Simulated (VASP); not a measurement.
VASP inputs for LuAs (strained zincblende)

INCAR

```
NBANDS = 14
LASPH = .TRUE.
PREC = Accurate
ISIF = 2
GGA = PE
ENCUT = 520
IBRION = -1
NELM = 120
LCHARG = .FALSE.
ISMEAR = -1
LREAL = .FALSE.
SIGMA = 0.02
LWAVE = .FALSE.
EDIFF = 1E-7
NSW = 0
```

KPOINTS

```
KPOINTS created by Atomic Simulation Environment
0
Gamma
8 8 8
0 0 0
```

KPOINTS_OPT

```
special points
6
Reciprocal
0.0000000000 0.0000000000 0.0000000000 1
-0.5000000000 -0.5000000000 0.0000000000 1
-0.3750000000 -0.3750000000 0.2500000000 1
-0.3750000000 0.0000000000 0.3750000000 1
0.0000000000 0.0000000000 0.5000000000 1
-0.5000000000 -0.2500000000 0.2500000000 1
```

POSCAR

```
Lu As
 1.0000000000000000
     0.0000000000000000    3.1553796754999999    3.1553796754999999
     3.3153574251000002    0.0000000000000000    3.1553796754999999
     3.3153574251000002    3.1553796754999999    0.0000000000000000
 Lu  As
   1   1
Cartesian
  0.0000000000000000  0.0000000000000000  0.0000000000000000
  1.6576787125500001  1.5776898377499999  1.5776898377499999
```

VASP ran with the recommended PBE PAW datasets (14 valence electrons in the cell).

**Question.** What does this run give?

**Answer.** gap between bands v and c 1.52 eV; least direct gap 1.52 eV; pressure -1.6 GPa.

Band v is the last that the valence electrons fill when counted band by band, and c is the next. Levels in eV from the top of v:

| point | v−1 | v | c | c+1 |
| --- | --- | --- | --- | --- |
| Γ | -0.65 | -0.65 | 2.22 | 3.40 |
| X | -0.22 | -0.15 | 1.63 | 2.90 |
| K | -0.99 | -0.26 | 1.88 | 3.43 |
| L | -0.54 | -0.33 | 3.26 | 3.85 |
| W | -1.31 | -0.27 | 1.72 | 3.47 |

Cost: the PBE single point behind this (2 atoms in its input) needed 26 s (wall time) on one MPI rank of Intel Xeon 6975P-C. The command was `mpirun -np 1 vasp_std`. The host was shared, so the time is rough.
